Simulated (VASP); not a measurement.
Set up this calculation in VASP 6.6.1, as the native input.

```yaml
Task: relaxation of cell and atoms
Functional: PBE
Potentials_or_basis: VASP PAW PBE potentials, release 64 (Pr_3, Mg, H), 4f in core
Cutoff: 600 eV
k_mesh: 4 × 4 × 4
Occupations: gaussian, width 0.2 eV
Spin: no spin polarisation
Dipole_correction: no
Further_INCAR_settings: ALGO = Normal; EDIFF = 1e-07; IBRION = 2; EDIFFG = -0.08; NSW = 36; ISIF = 3
```

The structure of Pr3MgH2 lies in POSCAR:

```
Pr3MgH2
1.0
    2.8822865000      1.6640888900      4.6842624500
   -2.8822865000      1.6640888900      4.6842624500
    0.0000000000     -3.3281777800      4.6842624500
Pr Mg H
3 1 2
Direct
    0.5000000000      0.5000000000      0.5000000000
    0.6679234500      0.6679234500      0.6679234500
    0.3320765500      0.3320765500      0.3320765500
    0.0000000000      0.0000000000      0.0000000000
    0.8747582900      0.8747582900      0.8747582900
    0.1252417100      0.1252417100      0.1252417100
```

The cell was generated, and may not be a known phase.

The input as run:

INCAR

```
SYSTEM = Pr3MgH2
  PREC = Accurate
  ENCUT = 600
  EDIFF = 1E-7
  ISMEAR = 0
  SIGMA = 0.2
  LREAL = .FALSE.
  LASPH = .TRUE.
  NELM = 200
  ALGO = Normal
  ISIF = 3
  LWAVE = .FALSE.
  LCHARG = .FALSE.
  GGA = PE
  IBRION = 2
  NSW = 36
  EDIFFG = -0.08
  GGA_COMPAT = .FALSE.
  NELMIN = 4
  LMAXMIX = 6
```

KPOINTS

```
regular mesh
0
G
  4 4 4
  0 0 0
```

Potentials or basis: VASP PAW PBE potentials, release 64 (Pr_3, Mg, H), 4f in core.

Command:

```console
$ cat potpaw_PBE.64/Pr_3/POTCAR potpaw_PBE.64/Mg/POTCAR potpaw_PBE.64/H/POTCAR > POTCAR
$ mpirun -np 1 vasp_std > vasp.out
```

Results of the run:

* Relaxed volume: 22.26 Å³/atom
* Relaxed cell: a = 6.494 Å, b = 6.494 Å, c = 6.494 Å, α = 46.93°, β = 46.93°, γ = 46.93°
* Space group after relaxing (to 0.1 Å): R-3m (No. 166)
* Energy gained by relaxing: 1092.6 meV/atom
* Ionic steps: 18
* Pressure after relaxing: 0.2 GPa
* Largest force after relaxing: 0.026 eV/Å
* Band gap on the k mesh: zero (an odd number of electrons rules out a gap without spin polarisation)

Caveat: the highest band is partly filled, so the run has too few bands; spin-orbit coupling is left out, which moves the levels of the heavy elements; the 4f electrons are frozen in the core, so they carry no moment and show no levels.

Run time: 7.8 min on 1 thread of Intel(R) Xeon(R) 6975P-C (Granite Rapids), with other jobs on the host, peak memory 0.39 GiB.
